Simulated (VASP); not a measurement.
All values below come from r2SCAN meta-GGA, VASP's PBE PAW potentials (set 64) (plane waves; VASP).

VASP input:

**KPOINTS**
```
K-points
0
G
  8 8 4
0 0 0
```

**INCAR**
```
ALGO=Normal
EDIFF=1E-7
EDIFFG=-0.01
ENCUT=600
IBRION=2
ISIF=3
ISMEAR=0
LASPH=.TRUE.
LCHARG=.FALSE.
LMIXTAU=.TRUE.
LREAL=.FALSE.
LWAVE=.FALSE.
METAGGA=R2SCAN
NELM=100
NSW=40
PREC=Accurate
PSTRESS=300
SIGMA=0.05
SYSTEM=AlN
```

**POSCAR**
```
AlN
1.0
  1.5528466574  -2.6896093012   0.0000000000
  1.5528466574   2.6896093012   0.0000000000
  0.0000000000   0.0000000000   4.9738822646
Al N
2 2
Direct
  0.6666670000   0.3333330000   0.5000726666
  0.3333330000   0.6666670000   0.0000726666
  0.6666670000   0.3333330000   0.8819273334
  0.3333330000   0.6666670000   0.3819273334
```

POTCAR, in this order: Al N (PBE.64 set). Program: vasp_std.

Output of the run:

OSZICAR:
```
...
DAV:  14    -0.381152151012E+02    0.91376E-06   -0.41976E-09   360   0.987E-04    0.113E-04
DAV:  15    -0.381152153213E+02   -0.22010E-06   -0.30817E-10   360   0.213E-04    0.828E-05
DAV:  16    -0.381152152472E+02    0.74115E-07   -0.11700E-10   360   0.154E-04
   3 F= -.31126127E+02 E0= -.31126127E+02  d E =-.450014E+00
       N       E                     dE             d eps       ncg     rms          rms(c)
DAV:   1    -0.380819173411E+02    0.33298E-01   -0.22479E-02   796   0.153E+00    0.214E-01
DAV:   2    -0.380809343020E+02    0.98304E-03   -0.27257E-03   856   0.462E-01    0.640E-02
DAV:   3    -0.380808329269E+02    0.10138E-03   -0.27045E-04   812   0.152E-01    0.166E-02
DAV:   4    -0.380809158570E+02   -0.82930E-04   -0.22694E-05   736   0.587E-02    0.943E-03
DAV:   5    -0.380807829249E+02    0.13293E-03   -0.16932E-05   724   0.692E-02    0.420E-03
DAV:   6    -0.380809120150E+02   -0.12909E-03   -0.11642E-05   720   0.586E-02    0.446E-03
DAV:   7    -0.380808594961E+02    0.52519E-04   -0.19939E-06   720   0.251E-02    0.118E-03
DAV:   8    -0.380808760040E+02   -0.16508E-04   -0.25794E-07   656   0.791E-03    0.153E-04
DAV:   9    -0.380808737035E+02    0.23004E-05   -0.24503E-08   404   0.185E-03    0.206E-04
DAV:  10    -0.380808738764E+02   -0.17291E-06   -0.17765E-09   360   0.705E-04    0.149E-04
DAV:  11    -0.380808739063E+02   -0.29880E-07   -0.38607E-10   360   0.197E-04
   4 F= -.31127398E+02 E0= -.31127398E+02  d E =-.451284E+00
       N       E                     dE             d eps       ncg     rms          rms(c)
DAV:   1    -0.380651388358E+02    0.15735E-01   -0.45015E-03   796   0.683E-01    0.956E-02
DAV:   2    -0.380649394001E+02    0.19944E-03   -0.54566E-04   856   0.207E-01    0.286E-02
DAV:   3    -0.380649005288E+02    0.38871E-04   -0.54335E-05   808   0.681E-02    0.733E-03
DAV:   4    -0.380649382563E+02   -0.37728E-04   -0.45315E-06   740   0.262E-02    0.422E-03
DAV:   5    -0.380648811541E+02    0.57102E-04   -0.33422E-06   724   0.308E-02    0.189E-03
DAV:   6    -0.380649364907E+02   -0.55337E-04   -0.23282E-06   720   0.262E-02    0.202E-03
DAV:   7    -0.380649122168E+02    0.24274E-04   -0.40895E-07   720   0.114E-02    0.525E-04
DAV:   8    -0.380649194603E+02   -0.72435E-05   -0.49267E-08   420   0.352E-03    0.882E-05
DAV:   9    -0.380649184732E+02    0.98714E-06   -0.69603E-09   360   0.931E-04    0.106E-04
DAV:  10    -0.380649184839E+02   -0.10730E-07   -0.44664E-10   360   0.363E-04
   5 F= -.31127337E+02 E0= -.31127337E+02  d E =-.451224E+00
       N       E                     dE             d eps       ncg     rms          rms(c)
DAV:   1    -0.380647328985E+02    0.18557E-03   -0.90621E-02   720   0.296E+00    0.171E-01
DAV:   2    -0.380641762099E+02    0.55669E-03   -0.87161E-04   892   0.313E-01    0.101E-01
DAV:   3    -0.380640516267E+02    0.12458E-03   -0.55992E-04   784   0.241E-01    0.109E-02
DAV:   4    -0.380639261271E+02    0.12550E-03   -0.70569E-05   776   0.117E-01    0.606E-03
DAV:   5    -0.380639822692E+02   -0.56142E-04   -0.32759E-05   724   0.788E-02    0.467E-03
DAV:   6    -0.380639468526E+02    0.35417E-04   -0.13249E-05   720   0.482E-02    0.165E-03
DAV:   7    -0.380639488399E+02   -0.19874E-05   -0.64716E-07   840   0.100E-02    0.678E-04
DAV:   8    -0.380639450718E+02    0.37681E-05   -0.52477E-08   436   0.316E-03    0.269E-04
DAV:   9    -0.380639481725E+02   -0.31007E-05   -0.42693E-08   388   0.320E-03    0.162E-04
DAV:  10    -0.380639466088E+02    0.15637E-05   -0.70138E-09   360   0.110E-03    0.756E-05
DAV:  11    -0.380639466390E+02   -0.30167E-07   -0.28968E-09   360   0.657E-04
   6 F= -.31128803E+02 E0= -.31128803E+02  d E =-.146569E-02
       N       E                     dE             d eps       ncg     rms          rms(c)
DAV:   1    -0.380630057446E+02    0.94086E-03   -0.27585E-02   720   0.163E+00    0.942E-02
DAV:   2    -0.380628333021E+02    0.17244E-03   -0.26489E-04   892   0.173E-01    0.556E-02
DAV:   3    -0.380628134073E+02    0.19895E-04   -0.17025E-04   784   0.133E-01    0.605E-03
DAV:   4    -0.380627568308E+02    0.56576E-04   -0.21383E-05   776   0.647E-02    0.339E-03
DAV:   5    -0.380627890973E+02   -0.32266E-04   -0.10059E-05   724   0.436E-02    0.260E-03
DAV:   6    -0.380627692766E+02    0.19821E-04   -0.41557E-06   720   0.270E-02    0.929E-04
DAV:   7    -0.380627704135E+02   -0.11370E-05   -0.18981E-07   592   0.560E-03    0.398E-04
DAV:   8    -0.380627684072E+02    0.20063E-05   -0.31051E-08   368   0.211E-03    0.146E-04
DAV:   9    -0.380627697892E+02   -0.13819E-05   -0.16454E-08   360   0.175E-03    0.871E-05
DAV:  10    -0.380627691013E+02    0.68782E-06   -0.33756E-09   360   0.686E-04    0.413E-05
DAV:  11    -0.380627692224E+02   -0.12105E-06   -0.79631E-10   360   0.370E-04    0.285E-05
DAV:  12    -0.380627691609E+02    0.61541E-07   -0.18535E-10   360   0.160E-04
   7 F= -.31129023E+02 E0= -.31129023E+02  d E =-.168558E-02
       N       E                     dE             d eps       ncg     rms          rms(c)
DAV:   1    -0.380759634844E+02   -0.13194E-01   -0.11453E-01   720   0.323E+00    0.792E-02
DAV:   2    -0.380759363149E+02    0.27169E-04   -0.17060E-03   832   0.395E-01    0.501E-02
DAV:   3    -0.380758894097E+02    0.46905E-04   -0.13131E-04   832   0.138E-01    0.198E-02
DAV:   4    -0.380758764726E+02    0.12937E-04   -0.43716E-05   740   0.914E-02    0.749E-03
DAV:   5    -0.380758826289E+02   -0.61563E-05   -0.27295E-05   720   0.868E-02    0.324E-03
DAV:   6    -0.380758854950E+02   -0.28661E-05   -0.10640E-05   720   0.444E-02    0.346E-03
DAV:   7    -0.380758879058E+02   -0.24108E-05   -0.53859E-07   820   0.956E-03    0.166E-03
DAV:   8    -0.380758864010E+02    0.15049E-05   -0.11411E-07   428   0.458E-03    0.625E-04
DAV:   9    -0.380758874854E+02   -0.10845E-05   -0.67017E-08   404   0.426E-03    0.323E-04
DAV:  10    -0.380758867092E+02    0.77627E-06   -0.53652E-08   364   0.340E-03    0.166E-04
DAV:  11    -0.380758867591E+02   -0.49909E-07   -0.68527E-09   360   0.926E-04
   8 F= -.31129768E+02 E0= -.31129768E+02  d E =-.745500E-03
       N       E                     dE             d eps       ncg     rms          rms(c)
DAV:   1    -0.380756095106E+02    0.27720E-03   -0.57518E-05   720   0.723E-02    0.179E-03
DAV:   2    -0.380756092522E+02    0.25839E-06   -0.85431E-07   828   0.884E-03    0.111E-03
DAV:   3    -0.380756086780E+02    0.57421E-06   -0.58341E-08   360   0.307E-03    0.442E-04
DAV:   4    -0.380756090623E+02   -0.38432E-06   -0.25682E-08   360   0.218E-03    0.156E-04
DAV:   5    -0.380756086487E+02    0.41363E-06   -0.11844E-08   360   0.162E-03    0.724E-05
DAV:   6    -0.380756088903E+02   -0.24156E-06   -0.55924E-09   360   0.904E-04    0.726E-05
DAV:   7    -0.380756088013E+02    0.89001E-07   -0.57851E-10   360   0.273E-04
   9 F= -.31129768E+02 E0= -.31129768E+02  d E =-.745250E-03
       N       E                     dE             d eps       ncg     rms          rms(c)
DAV:   1    -0.380715014058E+02    0.41075E-02   -0.13553E-03   720   0.363E-01    0.250E-02
DAV:   2    -0.380714861878E+02    0.15218E-04   -0.39173E-05   860   0.609E-02    0.963E-03
DAV:   3    -0.380714778372E+02    0.83506E-05   -0.61463E-06   796   0.238E-02    0.290E-03
DAV:   4    -0.380714865234E+02   -0.86861E-05   -0.94033E-07   728   0.131E-02    0.149E-03
DAV:   5    -0.380714769635E+02    0.95599E-05   -0.68256E-07   720   0.132E-02    0.713E-04
DAV:   6    -0.380714829157E+02   -0.59523E-05   -0.27054E-07   720   0.758E-03    0.529E-04
DAV:   7    -0.380714814076E+02    0.15081E-05   -0.17579E-08   360   0.179E-03    0.202E-04
DAV:   8    -0.380714824038E+02   -0.99621E-06   -0.43415E-09   360   0.800E-04    0.490E-05
DAV:   9    -0.380714817428E+02    0.66094E-06   -0.13377E-09   360   0.537E-04    0.603E-05
DAV:  10    -0.380714818032E+02   -0.60353E-07   -0.20109E-10   360   0.195E-04
  10 F= -.31129780E+02 E0= -.31129780E+02  d E =-.124599E-04
```

**OUTCAR**
```
------------------------ aborting loop because EDIFF is reached ----------------------------------------
  FORCE on cell =-STRESS in cart. coord.  units (eV):
  Direction    XX          YY          ZZ          XY          YZ          ZX
  --------------------------------------------------------------------------------------
  Total        6.9568750      6.9568749      6.9186440      0.0000000      0.0000000      0.0000000
  in kB      300.6557588    300.6557568    299.0035267      0.0000000      0.0000000      0.0000000
  external PRESSURE =       0.1050141 kB  Pullay stress =     300.0000000 kB
  volume of cell :       37.07
      direct lattice vectors                 reciprocal lattice vectors
     1.499835619 -2.597791487 -0.000000000     0.333369866 -0.192471183 -0.000000000
     1.499835619  2.597791487  0.000000000     0.333369866  0.192471183  0.000000000
     0.000000000 -0.000000000  4.757483667     0.000000000 -0.000000000  0.210195151
  FREE ENERGIE OF THE ION-ELECTRON SYSTEM (eV)
  ---------------------------------------------------
  free  energy   TOTEN  =       -38.0714818032 eV

  energy  without entropy=      -38.0714818032  energy(sigma->0) =      -38.07148180
  enthalpy is  TOTEN    =       -31.1297804323 eV   P V=        6.9417013709

 reached required accuracy - stopping structural energy minimisation
```
(Selected blocks of OUTCAR.)

**CONTCAR**
```
AlN
   1.00000000000000
     1.4998356192053470   -2.5977914868357086   -0.0000000000000000
     1.4998356192053470    2.5977914868357086    0.0000000000000000
     0.0000000000000000   -0.0000000000000000    4.7574836672540508
  Al              N
     2     2
Direct
     0.6666669999999968    0.3333330000000032    0.4986259557645433
     0.3333330000000032    0.6666669999999968    0.9986259557645434
     0.6666669999999968    0.3333330000000032    0.8833740442354545
     0.3333330000000032    0.6666669999999968    0.3833740442354546
```

Energy and stress use the plane-wave basis of the starting cell.

The compound is AlN in the wurtzite structure. This run relaxes it under an external pressure of 30 GPa. At this pressure AlN's stable phase is rocksalt, so the run follows wurtzite beyond its range of stability. Symmetry was kept, so distortions that lower it aren't found.
